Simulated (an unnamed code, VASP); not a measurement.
# ZnGaNO (GaN/ZnO(10-10) interface) in two plane-wave programs, part 2 of 2

Wanted: the spread between two codes on one cell, functional and k mesh. Of the first pair: The structure shown is the start of the unnamed-code relaxation below; VASP solves that cell, so the two are compared at the walk's first step.

VASP 6.6.1 and the unnamed code.

So far. Step 3 (VASP: single point, PBE, start cell, pair 1): The run ends at a pressure of 1.16 GPa, with forces up to 0.68 eV/Å.

## Step 6: VASP: single point, PBE, cell relaxed in part, pair 2

Level of this step: PBE; plane waves and PAW (Ga_d, N, Zn, O) (VASP).

The same cell, functional, mesh and smearing now go to VASP, with its own data sets.

Input file INCAR:

```
SYSTEM = ZnGaNO
PREC = Accurate
ENCUT = 600
EDIFF = 1E-06
NELM = 120
ISMEAR = -1
SIGMA = 0.01
LREAL = Auto
ALGO = Normal
GGA = PE
NBANDS = 208
LORBIT = 11
LWAVE = .FALSE.
LCHARG = .FALSE.
ISIF = 2
LASPH = .TRUE.
GGA_COMPAT = .FALSE.
EFERMI = MIDGAP
KPAR = 4
```

Input file POSCAR:

```
ZnGaNO
1.0
    3.2500000000      0.0000000000      0.0000000000
    0.0000000000      5.2070000000      0.0000000000
    0.0000000000      0.0000000000     28.3085675565
Ga N Zn O
10 10 10 10
Direct
    0.0000000000      0.9991837750      0.0015314929
    0.5000000000      0.4911070011      0.0328732488
    0.5000000000      0.9926420440      0.0984566784
    0.0000000000      0.4914963205      0.1313109508
    0.0000000000      0.9919877550      0.1966391984
    0.5000000000      0.4919877550      0.2295733989
    0.5000000000      0.9914963204      0.2949016464
    0.0000000000      0.4926420440      0.3277559189
    0.0000000000      0.9911070010      0.3933393484
    0.5000000000      0.4991837750      0.4246811043
    0.0000000000      0.3703997564      0.0016642335
    0.5000000000      0.8697359121      0.0321034953
    0.5000000000      0.3705665581      0.0991130482
    0.0000000000      0.8702326700      0.1307121874
    0.0000000000      0.3703595182      0.1972035275
    0.5000000000      0.8703595181      0.2290090698
    0.5000000000      0.3702326700      0.2955004099
    0.0000000000      0.8705665580      0.3270995490
    0.0000000000      0.3697359121      0.3941091020
    0.5000000000      0.8703997564      0.4245483637
    0.5000000000      0.9938843524      0.4907791613
    0.0000000000      0.5074761438      0.5265896736
    0.0000000000      0.0066704731      0.5944581047
    0.5000000000      0.5077898104      0.6282591470
    0.5000000000      0.0075264637      0.6962252638
    0.0000000000      0.5075264637      0.7299873335
    0.0000000000      0.0077898103      0.7979534503
    0.5000000000      0.5066704732      0.8317544926
    0.5000000000      0.0074761438      0.8996229237
    0.0000000000      0.4938843524      0.9354334360
    0.5000000000      0.3888810475      0.4904858576
    0.0000000000      0.8908280712      0.5279327701
    0.0000000000      0.3913220808      0.5932715879
    0.5000000000      0.8913920574      0.6292875646
    0.5000000000      0.3915181896      0.6952551143
    0.0000000000      0.8915181896      0.7309574830
    0.0000000000      0.3913920574      0.7969250327
    0.5000000000      0.8913220808      0.8329410093
    0.5000000000      0.3908280712      0.8982798271
    0.0000000000      0.8888810475      0.9357267397
```

Input file KPOINTS:

```
Automatic mesh
0
Gamma
10 6 1
0 0 0
```

PAW data sets: Ga_d, N, Zn and O (PBE family, release 64).

Run with:

```sh
mpirun -np 4 vasp_std
```

The log of the run:

```text
[... set-up lines as in an earlier step ...]
 entering main loop
       N       E                     dE             d eps       ncg     rms          rms(c)
DAV:   1     0.652153825401E+04    0.65215E+04   -0.15403E+05 10368   0.319E+03
DAV:   2     0.157573858931E+04   -0.49458E+04   -0.46584E+04  9984   0.960E+02
DAV:   3     0.323108892020E+02   -0.15434E+04   -0.14599E+04 11520   0.355E+02
DAV:   4    -0.217511488026E+03   -0.24982E+03   -0.24322E+03 11016   0.144E+02
[...]
DAV:  18    -0.210853576288E+03   -0.47970E-05   -0.34462E-05 12448   0.338E-02    0.517E-03
DAV:  19    -0.210853577176E+03   -0.88821E-06   -0.10589E-05 11592   0.201E-02    0.407E-03
DAV:  20    -0.210853577220E+03   -0.43481E-07   -0.15299E-06  6624   0.103E-02
   1 F= -.21085358E+03 E0= -.21085358E+03  d E =-.516336E-19
```

OUTCAR, selected parts (step 6):

```text
  Total       -0.0930067      8.0416996      1.1432410      0.0000000      0.0000000      0.0000000
  in kB       -0.3110542     26.8948789      3.8234862      0.0000000      0.0000000      0.0000000
  external PRESSURE =      10.1357703 kB  Pullay stress =       0.0000000 kB

 POSITION                                       TOTAL-FORCE (eV/Angst)
 -----------------------------------------------------------------------------------
      0.00000      5.20275      0.04335         0.000000      0.015697      0.037251
      1.62500      2.55719      0.93059         0.000000     -0.003620     -0.004311
      1.62500      5.16869      2.78717         0.000000      0.002326      0.002902
      0.00000      2.55922      3.71722         0.000000     -0.000164     -0.000140
      0.00000      5.16528      5.56657         0.000000      0.000826      0.000264
      1.62500      2.56178      6.49889         0.000000      0.000826     -0.000264
      1.62500      5.16272      8.34824         0.000000     -0.000164      0.000140
      0.00000      2.56519      9.27830         0.000000      0.002326     -0.002902
      0.00000      5.16069     11.13487         0.000000     -0.003620      0.004311
      1.62500      2.59925     12.02211         0.000000      0.015697     -0.037251
      0.00000      1.92867      0.04711         0.000000     -0.015540      0.039262
      1.62500      4.52871      0.90880         0.000000     -0.004792     -0.004857
      1.62500      1.92954      2.80575         0.000000     -0.000679      0.001459
      0.00000      4.53130      3.70027         0.000000     -0.002006     -0.001331
[...]
-----------------------------------------------------------------------------------
    total drift:                                0.000000      0.021926     -0.000149

  FREE ENERGIE OF THE ION-ELECTRON SYSTEM (eV)
  ---------------------------------------------------
  free  energy   TOTEN  =      -210.8535772200 eV

  energy  without entropy=     -210.8535772200  energy(sigma->0) =     -210.85357722

[... 1 part as in an earlier step ...]

[... 2 further parts left out ...]
[key lines of the parts left out:]
E-fermi :   3.5340
```

The run ends at a pressure of 1.01 GPa, with forces up to 0.042 eV/Å.

## Step 7: Side by side

What differs besides the data sets and the points named for the pairs above, as far as they apply: the cutoff is 420 eV in the unnamed code and 600 eV in VASP (PREC = Accurate, projectors in real space). Total energies have different zeros and are not compared.

Both answers:

```csv
quantity,unnamed code,VASP,difference
pressure (GPa),0.68,1.01,-0.33
gap on the k mesh (eV),0.803,0.802,+0.002
```

The largest component of a force difference here is 38 meV/Å. A gap on the mesh is an upper bound, since the band edges may lie between its points.

## Step 8: Outcome

* r.m.s. force difference (single point, PBE, start cell, pair 1): 8.1 meV/Å
* difference in gap on the k mesh (single point, PBE, cell relaxed in part, pair 2): 0.0015 eV
* r.m.s. force difference (single point, PBE, cell relaxed in part, pair 2): 8.2 meV/Å

What this shows: The r.m.s. force difference is 8.2 meV/Å (single point, PBE, cell relaxed in part, pair 2), within the 12 meV/Å picked in this series as the mark of a large difference. Such differences can come from data sets, numerical settings and the points named under the comparisons, not from the functional's error against experiment.

[Lines on the potential files, build, host, timing and source positions are cut from VASP's logs without a mark.]

[Logs are printed without paths, hosts, clocks, repeated set-up lines and the standing remarks that a program may print on its own settings, such as how far it seeks lower states.]

[Hosts, paths, dates, database ids (printed as entryN), source tags and the programs' standing remarks are cut or masked in the printed files.]

[VASP runs that did not converge can be left out without a line of their own.]
